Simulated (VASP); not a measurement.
Computed with AM05 GGA, VASP's PBE PAW potentials (set 64) (plane waves; VASP 6.6.1).

The input files of a VASP run:

KPOINTS:
```
kpoints
0
G
  7 7 7
0 0 0
```

POSCAR:
```
HgS
1
    0.0000000000     2.9250000000     2.9250000000
    2.9250000000     0.0000000000     2.9250000000
    2.9250000000     2.9250000000     0.0000000000
Hg S
1 1
Direct
  0.0000000000   0.0000000000   0.0000000000
  0.2500000000   0.2500000000   0.2500000000
```

**INCAR**
```
SYSTEM = HgS
PREC = Accurate; ENCUT = 520; LREAL = .FALSE.
LASPH = .TRUE.
EDIFF = 1E-6; NELM = 100; ALGO = Normal
LMAXMIX = 6
ISMEAR = 0; SIGMA = 0.05
GGA = AM
IBRION = 2; NSW = 60; ISIF = 3
EDIFFG = -0.01
LWAVE = .FALSE.; LCHARG = .FALSE.
```

POTCAR, in this order: Hg S (PBE.64 set). Program: vasp_std.

Problem. What will the output report for the number of irreducible k-points (NKPTS), largest plane-wave count, number of space-group operations, FFT grid (NGX, NGY, NGZ)?

Solution. 
```json
{
  "number of irreducible k-points (NKPTS)": "20",
  "largest_plane_wave_count": "1363",
  "number_of_space_group_operations": "24",
  "FFT grid (NGX, NGY, NGZ)": "32 × 32 × 32"
}
```

The compound is HgS in the zinc blende structure, metacinnabar; cinnabar is the stable form. This run relaxes it. Symmetry was kept, so distortions that lower it aren't found.
